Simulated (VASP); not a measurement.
# Na: surface energy and work function by face

Which face of Na is cheapest, and which holds its electrons hardest?

Main program and level: VASP 6.6.1; PBE; plane waves and PAW (Na).

This is a report of a sequence of runs, with most program output left out.

## (1) The structure

The structure is cubic, space group Im-3m (No. 229). Conventional cell: a = 4.230 Å, b = 4.230 Å, c = 4.230 Å, α = 90.00°, β = 90.00°, γ = 90.00°. Na has 8 Na at 3.66 Å nearest.

Coordinates:

```
Na
1.0
    -2.11500    2.11500    2.11500
     2.11500   -2.11500    2.11500
     2.11500    2.11500   -2.11500
Na
1
Direct
  0.00000 0.00000 0.00000
```

## (2) The bulk reference, job relaxation, k-mesh 13×13×13

The bulk crystal is relaxed first, so that the slabs are cut at this functional's lattice.

The input, INCAR:

```
SYSTEM = Na
PREC = Accurate
ENCUT = 420
EDIFF = 1E-06
NELM = 120
ISMEAR = 1
SIGMA = 0.15
LREAL = .FALSE.
ALGO = Normal
GGA = PE
NBANDS = 6
LORBIT = 11
LWAVE = .FALSE.
LCHARG = .FALSE.
KPAR = 4
LASPH = .TRUE.
IBRION = 2
NSW = 30
ISIF = 3
EDIFFG = -0.01
POTIM = 0.4
```

The input, POSCAR:

```
Na
1.0
   -2.1150000000      2.1150000000      2.1150000000
    2.1150000000     -2.1150000000      2.1150000000
    2.1150000000      2.1150000000     -2.1150000000
Na
1
Direct
    0.0000000000      0.0000000000      0.0000000000
```

The input, KPOINTS:

```
Automatic mesh
0
Gamma
13 13 13
0 0 0
```

PAW data sets: Na (PBE family, release 64).

On the command line:

```console
> mpirun -np 4 vasp_std
```

Elapsed: 4.8 s, on 4 MPI ranks of Intel Xeon Platinum 8259CL at 2.50GHz (Skylake/Cascade Lake), shared host; peak memory 0.5 GiB.

This run has no spin polarisation. Its electron count is odd, so without a moment it is a metal by construction. The data set Na keeps the semicore shell frozen, which is cheaper and a little less accurate. The run keeps the 48 symmetry operations of its start, so it cannot find a distortion of lower symmetry.

Step by step:

```csv
step,energy less that of the first step (eV),largest force (eV/Å),pressure (GPa),volume (Å³)
1,0.0000,0.0000,-0.20,37.84
2,-0.0002,0.0000,-0.16,37.64
3,-0.0006,0.0000,-0.04,37.04
```

```csv
"conventional cell, symmetrised",before,after,change
a (Å),4.230,4.200,-0.7 %
b (Å),4.230,4.200,-0.7 %
c (Å),4.230,4.200,-0.7 %
volume (Å³/atom),37.84,37.04,-2.1 %
```

The relaxed structure:

```xyz
1
Lattice="-2.0999 2.0999 2.0999 2.0999 -2.0999 2.0999 2.0999 2.0999 -2.0999" Properties=species:S:1:pos:R:3 pbc="T T T"
Na    0.0000    0.0000    0.0000
```

This step gave:

```
electronic cycles       : 14
electrons               : 1
free energy (TOTEN)     : -1.306 eV
energy at zero smearing : -1.306 eV
Fermi energy            : 0.6091 eV
metallic                : yes
```

The run ended after 3 ionic steps, 0.001 eV below its first step, once forces and stress met EDIFFG = -0.01.

Energy at zero smearing: -1.30604 eV.

## (3) The bulk reference, job self-consistent run, k-mesh 16×16×16

The input, INCAR:

```
SYSTEM = Na
PREC = Normal
ENCUT = 320
EDIFF = 1E-06
NELM = 120
ISMEAR = 1
SIGMA = 0.15
LREAL = .FALSE.
ALGO = Fast
GGA = PE
NBANDS = 6
LORBIT = 11
LWAVE = .FALSE.
LCHARG = .FALSE.
KPAR = 4
LASPH = .TRUE.
```

The input, POSCAR:

```
Na
1.0
   -2.0998604413      2.0998604413      2.0998604413
    2.0998604413     -2.0998604413      2.0998604413
    2.0998604413      2.0998604413     -2.0998604413
Na
1
Direct
    0.0000000000      0.0000000000      0.0000000000
```

The input, KPOINTS:

```
Automatic mesh
0
Gamma
16 16 16
0 0 0
```

On the command line:

```console
> mpirun -np 4 vasp_std
```

Elapsed: 2.4 s, on 4 MPI ranks; peak memory 0.43 GiB; 7.1 s of CPU time.

Numbers from this step:

| Item | Value |
| --- | --- |
| electronic cycles | 9 |
| free energy (TOTEN) | -1.308 eV |
| Fermi energy | 0.5765 eV |

Energy at zero smearing: -1.30766 eV.

The run ends at a pressure of -0.04 GPa.

## (4) Relaxing the slab, 7 atoms, face Na(110)

System of this step: Na(110). The cell holds 7 atoms: 7 Na. Its edges and angles: a = 4.200 Å, b = 3.637 Å, c = 32.818 Å, α = 90.0°, β = 90.0°, γ = 54.7°. It derives from Na. 7 layers of bcc Na, cut at this functional's lattice. Vacuum lies along c.

All atoms relax at the fixed cell.

The input, INCAR:

```
SYSTEM = Na
PREC = Normal
ENCUT = 320
EDIFF = 1E-05
NELM = 120
ISMEAR = 1
SIGMA = 0.15
LREAL = .FALSE.
ALGO = Fast
GGA = PE
NBANDS = 10
LORBIT = 11
LWAVE = .FALSE.
LCHARG = .FALSE.
KPAR = 4
LASPH = .TRUE.
IBRION = 2
NSW = 40
ISIF = 2
EDIFFG = -0.03
POTIM = 0.4
MAXMIX = 40
```

The input, POSCAR:

```
Na
1.0
    4.1997208826      0.0000000000      0.0000000000
    2.0998604413      2.9696511152      0.0000000000
    0.0000000000      0.0000000000     32.8179066911
Na
7
Direct
    0.0000000000      0.0000000000      0.2285337700
    0.5000000000      0.0000000000      0.3190225100
    0.0000000000      0.0000000000      0.4095112600
    0.5000000000      0.0000000000      0.5000000000
    0.0000000000      0.0000000000      0.5904887400
    0.5000000000      0.0000000000      0.6809774900
    0.0000000000      0.0000000000      0.7714662300
```

The input, KPOINTS:

```
Automatic mesh
0
Gamma
10 10 1
0 0 0
```

On the command line:

```console
> mpirun -np 4 vasp_std
```

Run time: 15 s. Hardware: 4 MPI ranks; peak memory 0.83 GiB; 56 s of CPU time.

The run keeps the 8 symmetry operations of its start, so it cannot find a distortion of lower symmetry.

Hardly anything moved in the relaxation; the energy changed by under 0.2 meV an atom.

This step gave:

```yaml
electronic_cycles: 19
electrons: 7
free_energy_toten: -8.809 eV
energy_at_zero_smearing: -8.808 eV
fermi_energy: -0.6074 eV
```

The start already met the threshold, so nothing moved, which says little where the restoring forces are soft.

## (5) Vacuum level and density of states, 7 atoms, face Na(110)

A static run writes the electrostatic potential without exchange and correlation (LVHAR), which is flat in the vacuum and gives the level to count from. The dipole correction cancels the field that unlike faces would set up across the vacuum.

The input, INCAR:

```
SYSTEM = Na
PREC = Normal
ENCUT = 320
EDIFF = 1E-06
NELM = 120
ISMEAR = 1
SIGMA = 0.15
LREAL = .FALSE.
ALGO = Fast
GGA = PE
NBANDS = 10
LORBIT = 11
LWAVE = .FALSE.
LCHARG = .TRUE.
KPAR = 4
LASPH = .TRUE.
IDIPOL = 3
LDIPOL = .TRUE.
DIPOL = 0.5 0.5 0.5
LVHAR = .TRUE.
LVACPOTAV = .TRUE.
NEDOS = 1500
```

POSCAR is that of step 4.

KPOINTS is that of step 4.

On the command line:

```console
> mpirun -np 4 vasp_std
```

Elapsed: 18 s, on 4 MPI ranks; peak memory 0.84 GiB; 68 s of CPU time.

Numbers from this step:

```yaml
electronic_cycles: 20
dipole_moment: 0, 0, 0 e·Å
vacuum_levels: 2.194, 2.194 eV
work_functions_of_the_upper_and_lower_face: 2.801, 2.801 eV
```

The planar average of the electrostatic potential oscillates, so the rows of the table below give means over windows of 2.96 Å about each position, cut where the curve ends. Its maxima inside the range that stand out by 2 % of the span (Å: eV): 9.0: 1.80, 12.0: 1.84, 14.9: 1.84, 17.9: 1.84, 20.9: 1.84, 23.8: 1.80. Its minima: 7.5: -4.21, 10.5: -4.13, 13.4: -4.09, 16.4: -4.12, 19.4: -4.09, 22.3: -4.13, 25.3: -4.21.

Zero at the Fermi level. The planar average of the electrostatic potential by height; means over each step:

height (Å), planar average of the electrostatic potential (eV) and a bar from the least value:
```
     1.48       2.80 ##############################
     4.44       2.65 #############################
     7.40      -0.71 
    10.36      -0.60 #
    13.32      -0.56 #
    16.28      -0.58 #
    19.24      -0.56 #
    22.20      -0.60 #
    25.16      -0.71 
    28.12       2.56 ############################
    31.08       2.80 ##############################
```

Density of states in the PAW spheres, an atom over height of the layer and energy from the Fermi level.

Values in states/eV, 22 rows by 7 columns, each cell a mean:
```
0.0685 0.0623 0.0517 0.0677 0.0517 0.0623 0.0685
0.0610 0.0622 0.0627 0.0529 0.0627 0.0622 0.0610
0.0581 0.0505 0.0517 0.0548 0.0517 0.0505 0.0581
0.0520 0.0462 0.0426 0.0436 0.0426 0.0462 0.0520
0.0511 0.0458 0.0513 0.0517 0.0513 0.0458 0.0511
0.0436 0.0357 0.0386 0.0399 0.0386 0.0357 0.0436
0.0364 0.0378 0.0401 0.0347 0.0401 0.0378 0.0364
0.0241 0.0314 0.0245 0.0300 0.0245 0.0314 0.0241
0.0143 0.0268 0.0231 0.0225 0.0231 0.0268 0.0143
0.0037 0.0097 0.0112 0.0107 0.0112 0.0097 0.0037
0.0000 0.0001 0.0002 0.0002 0.0002 0.0001 0.0000
0.0000 0.0000 0.0000 0.0000 0.0000 0.0000 0.0000
0.0000 0.0000 0.0000 0.0000 0.0000 0.0000 0.0000
0.0000 0.0000 0.0000 0.0000 0.0000 0.0000 0.0000
0.0000 0.0000 0.0000 0.0000 0.0000 0.0000 0.0000
0.0000 0.0000 0.0000 0.0000 0.0000 0.0000 0.0000
0.0000 0.0000 0.0000 0.0000 0.0000 0.0000 0.0000
0.0000 0.0000 0.0000 0.0000 0.0000 0.0000 0.0000
0.0000 0.0000 0.0000 0.0000 0.0000 0.0000 0.0000
0.0000 0.0000 0.0000 0.0000 0.0000 0.0000 0.0000
0.0000 0.0000 0.0000 0.0000 0.0000 0.0000 0.0000
0.0000 0.0000 0.0000 0.0000 0.0000 0.0000 0.0000
```
Columns: height of the layer (Å) from 7.5 to 25.3; rows upwards: energy from the Fermi level (eV) from -7.9 to 0.5.

Valence density in the ca plane at fractional y = 0.000, with atoms of Na within 0.2 Å of it. It is the smooth field of the valence electrons, not physical close to the nuclei.

Ten even steps from '0' (0.01 × 1e-2 e/Å³) to '9' (3.18 × 1e-2 e/Å³), each cell a mean:
```
57999999999853334799999889986322344211000000
68999888999864446899998889997544454211000000
89998767899987678999876778999877654210000000
99986434689998889998754457999998754210000000
99974333479999999998533346899998754210000000
99974333479999999998533336899998754210000000
99985333589999889998643347899998754210000000
99987655789998888999865568999988754210000000
79998888899976557899988888998755554210000000
58999989999853335799999889986433344211000000
47999999999743334789999888985332233211000000
```
Columns run along c (16.0 Å, from fractional 0.44 to 0.92 of the cell), rows up along a (4.2 Å). Atoms in or near the plane, at fractional coordinates: Na at (0.50, 0.50), Na at (0.59, 0.00), Na at (0.68, 0.50), Na at (0.77, 0.00).

The map of layer states is cut here 0.5 eV above the Fermi level, so it leaves out the states above that.

The vacuum level lies 2.80 eV above the Fermi level at the upper face; both faces agree, as the slab has next to no dipole.

The program found no field-free point at its default tolerance, but its printed level agrees with the flat part of the planar average.

On this mesh the fine structure of the density of states is sampling noise, and high empty states may be cut by the number of bands.

## (6) Relaxing the slab, 9 atoms, face Na(100)

System of this step: Na(100). The cell holds 9 atoms: 9 Na. Its edges and angles: a = 4.200 Å, b = 4.200 Å, c = 31.799 Å, α = 90.0°, β = 90.0°, γ = 90.0°. It derives from Na. 9 layers of bcc Na, cut at this functional's lattice. Vacuum lies along c.

The input, INCAR:

```
SYSTEM = Na
PREC = Normal
ENCUT = 320
EDIFF = 1E-05
NELM = 120
ISMEAR = 1
SIGMA = 0.15
LREAL = .FALSE.
ALGO = Fast
GGA = PE
NBANDS = 13
LORBIT = 11
LWAVE = .FALSE.
LCHARG = .FALSE.
KPAR = 4
LASPH = .TRUE.
IBRION = 2
NSW = 40
ISIF = 2
EDIFFG = -0.03
POTIM = 0.4
MAXMIX = 40
```

The input, POSCAR:

```
Na
1.0
    4.1997208826      0.0000000000      0.0000000000
    0.0000000000      4.1997208826      0.0000000000
    0.0000000000      0.0000000000     31.7988835304
Na
9
Direct
    0.0000000000      0.0000000000      0.2358573400
    0.5000000000      0.5000000000      0.3018930000
    0.0000000000      0.0000000000      0.3679286700
    0.5000000000      0.5000000000      0.4339643300
    0.0000000000      0.0000000000      0.5000000000
    0.5000000000      0.5000000000      0.5660356700
    0.0000000000      0.0000000000      0.6320713300
    0.5000000000      0.5000000000      0.6981070000
    0.0000000000      0.0000000000      0.7641426600
```

The input, KPOINTS:

```
Automatic mesh
0
Gamma
7 7 1
0 0 0
```

On the command line:

```console
> mpirun -np 4 vasp_std
```

The job ended after 9.4 s (4 MPI ranks; peak memory 0.77 GiB; 34 s of CPU time).

The run keeps the 16 symmetry operations of its start, so it cannot find a distortion of lower symmetry.

No atom moved by 0.005 Å in the relaxation.

This step gave:

```yaml
electronic_cycles: 14
electrons: 9
free_energy_toten: -11.27 eV
energy_at_zero_smearing: -11.27 eV
fermi_energy: -0.74 eV
```

The start already met the threshold, so nothing moved, which says little where the restoring forces are soft.

## (7) Potential and states of the slab, 9 atoms, face Na(100)

The input, INCAR:

```
SYSTEM = Na
PREC = Normal
ENCUT = 320
EDIFF = 1E-06
NELM = 120
ISMEAR = 1
SIGMA = 0.15
LREAL = .FALSE.
ALGO = Fast
GGA = PE
NBANDS = 13
LORBIT = 11
LWAVE = .FALSE.
LCHARG = .TRUE.
KPAR = 4
LASPH = .TRUE.
IDIPOL = 3
LDIPOL = .TRUE.
DIPOL = 0.5 0.5 0.5
LVHAR = .TRUE.
LVACPOTAV = .TRUE.
NEDOS = 1500
```

POSCAR is that of step 6.

KPOINTS is that of step 6.

On the command line:

```console
> mpirun -np 4 vasp_std
```

Run time: 15 s. Hardware: 4 MPI ranks; peak memory 0.81 GiB.

Numbers from this step:

```
electronic cycles                          : 20
Fermi energy                               : -0.7367 eV
vacuum levels                              : 1.984, 1.984 eV
work functions of the upper and lower face : 2.721, 2.721 eV
```

The planar average of the electrostatic potential oscillates, so the rows of the table below give means over windows of 2.16 Å about each position, cut where the curve ends. Its maxima inside the range that stand out by 2 % of the span (Å: eV): 8.5: 0.903, 10.7: 0.861, 12.7: 0.931, 14.9: 0.937, 16.9: 0.937, 19.1: 0.931, 21.1: 0.861, 23.3: 0.903. Its minima: 7.5: -2.24, 9.7: -2.09, 11.7: -2.10, 13.9: -2.03, 15.9: -2.08, 17.9: -2.03, 20.1: -2.10, 22.1: -2.09, 24.3: -2.24.

Zero at the Fermi level. The planar average of the electrostatic potential by height; means over each step:

```csv
height (Å),planar average of the electrostatic potential (eV)
1.08,2.72
3.24,2.71
5.40,2.35
7.56,-0.511
9.72,-0.517
11.88,-0.506
14.04,-0.472
16.20,-0.489
18.36,-0.485
20.52,-0.547
22.68,-0.543
24.84,-0.128
27.00,2.58
29.16,2.72
31.32,2.72
```

Density of states in the PAW spheres, an atom over height of the layer and energy from the Fermi level.

Ten even steps from '_' (0.000 states/eV) to '@' (0.092 states/eV), each cell a mean:
```
@@%%##%%%%%%##%%@@
++****++==++****++
**==++++++++++==**
++++====**====++++
++++++==--==++++++
==++==++++++==++==
::----::::::----::
::------==------::
__::::::..::::::__
________..________
__________________
__________________
__________________
__________________
__________________
__________________
__________________
__________________
__________________
__________________
__________________
__________________
```
Columns: height of the layer (Å) from 7.5 to 24.3; rows upwards: energy from the Fermi level (eV) from -7.9 to 0.5.

[end of part 1 of 2]

[Lines on the potential files, build, host, timing and source positions are cut from VASP's logs without a mark.]

[Logs are printed without paths, hosts, clocks, repeated set-up lines and the standing remarks that a program may print on its own settings, such as how far it seeks lower states.]

[Hosts, paths, dates, database ids (printed as entryN), source tags and the programs' standing remarks are cut or masked in the printed files.]

[Runs that stopped without an error message from VASP are left out.]

[In band tables of VASP the shares of atoms and orbitals are scaled to a sum of 1 inside the atoms' spheres.]
